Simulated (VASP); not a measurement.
Calculation: vdW-DF2, VASP's PBE PAW potentials (set 64) (plane waves; VASP).

VASP ran on this input.

### INCAR
```
# general
SYSTEM  =SnTe
PREC    =Accurate
ENCUT   =520
LREAL   =F
LASPH   =T

# electronic loop
EDIFF   =1E-7
NELM    =100
ALGO    =Normal
LMAXMIX =4

# smearing
ISMEAR  =0
SIGMA   =0.05

# functional
GGA     =ML
LUSE_VDW=T
AGGAC   =0.0
ZAB_VDW =-1.8867

# ions
ISIF    =2

# output
LWAVE   =F
LCHARG  =F
```

**POSCAR**
```
SnTe
4.7641140
  0.0000000000   0.7071068459   0.7071068459
  0.7071068459   0.0000000000   0.7071068459
  0.7071068459   0.7071068459   0.0000000000
Sn Te
1 1
Cart
  0.0000000000   0.0000000000   0.0000000000
  0.7071068459   0.7071068459   0.7071068459
```

File KPOINTS:
```
K-points
0
gamma
7 7 7
```

POTCAR, in this order: Sn_d Te (PBE.64 set). Program: vasp_std.

Output of the run:

File OUTCAR:
```
 ion  position               nearest neighbor table
   1  0.000  0.000  0.000-   2 3.37   2 3.37   2 3.37   2 3.37   2 3.37   2 3.37
   2  0.500  0.500  0.500-   1 3.37   1 3.37   1 3.37   1 3.37   1 3.37   1 3.37
  LATTYP: Found a face centered cubic cell.
 ALAT       =     6.7374752480
 Subroutine PRICEL returns:
 Original cell was already a primitive cell.
 Subroutine GETGRP returns: Found 48 space group operations
The static configuration has the point symmetry O_h .
The dynamic configuration has the point symmetry O_h .
 Subroutine INISYM returns: Found 48 space group operations
 Subroutine IBZKPT returns following result:
 Found     20 irreducible k-points:

 Following reciprocal coordinates:
            Coordinates               Weight
  0.000000  0.000000  0.000000      1.000000
  0.142857  0.000000  0.000000      8.000000
  0.285714  0.000000  0.000000      8.000000
  0.428571  0.000000  0.000000      8.000000
  0.142857  0.142857  0.000000      6.000000
  0.285714  0.142857  0.000000     24.000000
  0.428571  0.142857  0.000000     24.000000
 -0.428571  0.142857  0.000000     24.000000
 -0.285714  0.142857  0.000000     24.000000
...
```

**OSZICAR**
```
       N       E                     dE             d eps       ncg     rms          rms(c)
DAV:   1     0.126172182259E+03    0.12617E+03   -0.95316E+03   560   0.152E+03
DAV:   2     0.906582053311E+01   -0.11711E+03   -0.11559E+03   584   0.344E+02
DAV:   3    -0.186301892708E+01   -0.10929E+02   -0.10893E+02   710   0.986E+01
DAV:   4    -0.217160046230E+01   -0.30858E+00   -0.30842E+00   590   0.183E+01
DAV:   5    -0.218553988629E+01   -0.13939E-01   -0.13939E-01   810   0.378E+00    0.267E+00
DAV:   6    -0.199922057531E+01    0.18632E+00   -0.61921E-01   608   0.415E+00    0.161E+00
DAV:   7    -0.200469021740E+01   -0.54696E-02   -0.77647E-02   596   0.138E+00    0.876E-01
DAV:   8    -0.200738368668E+01   -0.26935E-02   -0.82465E-03   572   0.875E-01    0.149E-01
DAV:   9    -0.200751528534E+01   -0.13160E-03   -0.18624E-03   638   0.323E-01    0.565E-02
DAV:  10    -0.200760148379E+01   -0.86198E-04   -0.25876E-04   566   0.130E-01    0.248E-02
DAV:  11    -0.200761411106E+01   -0.12627E-04   -0.34035E-05   626   0.501E-02    0.865E-03
DAV:  12    -0.200761590403E+01   -0.17930E-05   -0.35093E-06   710   0.265E-02    0.486E-03
DAV:  13    -0.200761585944E+01    0.44589E-07   -0.20722E-07   496   0.439E-03
   1 F= -.20076159E+01 E0= -.20076159E+01  d E =-.723429E-11
```

File OUTCAR:
```
------------------------ aborting loop because EDIFF is reached ----------------------------------------
  FORCE on cell =-STRESS in cart. coord.  units (eV):
  Direction    XX          YY          ZZ          XY          YZ          ZX
  --------------------------------------------------------------------------------------
  Total       -0.4343494     -0.4343494     -0.4343494      0.0000000      0.0000000     -0.0000000
  in kB       -9.1016096     -9.1016096     -9.1016096      0.0000000      0.0000000     -0.0000000
  external PRESSURE =      -9.1016096 kB  Pullay stress =       0.0000000 kB
  volume of cell :       76.46
      direct lattice vectors                 reciprocal lattice vectors
     0.000000000  3.368737624  3.368737624    -0.148423551  0.148423551  0.148423551
     3.368737624  0.000000000  3.368737624     0.148423551 -0.148423551  0.148423551
     3.368737624  3.368737624  0.000000000     0.148423551  0.148423551 -0.148423551
 POSITION                                       TOTAL-FORCE (eV/Angst)
 -----------------------------------------------------------------------------------
      0.00000      0.00000      0.00000         0.000000      0.000000      0.000000
      3.36874      3.36874      3.36874        -0.000000     -0.000000     -0.000000
 -----------------------------------------------------------------------------------
    total drift:                               -0.000000      0.000000      0.000000
  FREE ENERGIE OF THE ION-ELECTRON SYSTEM (eV)
  ---------------------------------------------------
  free  energy   TOTEN  =        -2.0076158594 eV

  energy  without entropy=       -2.0076158594  energy(sigma->0) =       -2.00761586
```
(Selected blocks of OUTCAR.)

**OUTCAR**
```
 val. band max:        4.2623842592   @ k =   0.4286   0.0000   0.0000

 cond. band min:       5.0728702642   @ k =   0.4286   0.0000   0.0000


 Fermi energy:         4.4764274932

 k-point     1 :       0.0000    0.0000    0.0000
  band No.  band energies     occupation
      1     -17.2191      2.00000
      2     -17.2191      2.00000
      3     -17.2126      2.00000
      4     -17.2125      2.00000
      5     -17.2125      2.00000
      6      -6.7830      2.00000
      7      -0.8549      2.00000
      8       3.1148      2.00000
      9       3.1148      2.00000
     10       3.1148      2.00000
     11       7.4971      0.00000
     12       7.4971      0.00000
     13       7.4971      0.00000
     14      10.0664      0.00000

 k-point     2 :       0.1429    0.0000    0.0000
  band No.  band energies     occupation
      1     -17.2193      2.00000
      2     -17.2193      2.00000
      3     -17.2124      2.00000
      4     -17.2121      2.00000
      5     -17.2121      2.00000
      6      -6.6639      2.00000
      7      -1.2465      2.00000
      8       3.1509      2.00000
      9       3.1509      2.00000
     10       3.3508      2.00000
     11       6.9031      0.00000
     12       6.9581      0.00000
     13       6.9581      0.00000
     14      10.0066      0.00000

 k-point     3 :       0.2857    0.0000    0.0000
  band No.  band energies     occupation
      1     -17.2199      2.00000
      2     -17.2199      2.00000
      3     -17.2120      2.00000
      4     -17.2111      2.00000
      5     -17.2111      2.00000
      6      -6.3505      2.00000
      7      -2.0634      2.00000
      8       3.2660      2.00000
      9       3.2660      2.00000
     10       3.8037      2.00000
     11       5.8930      0.00000
     12       6.0426      0.00000
     13       6.0426      0.00000
     14      10.4765      0.00000

 k-point     4 :       0.4286    0.0000    0.0000
  band No.  band energies     occupation
...
```

Unless said otherwise, spin-orbit coupling is left out, though it shifts the bands of the heavy elements here. The 7×7×7 mesh misses the L point, at or near which SnTe has its band edges, so the printed band edges are those of the mesh and overstate the gap.

The compound is SnTe in the rock salt structure, which distorts at low temperature. This cell is one point of a volume scan, at 1.03 of the reference volume.
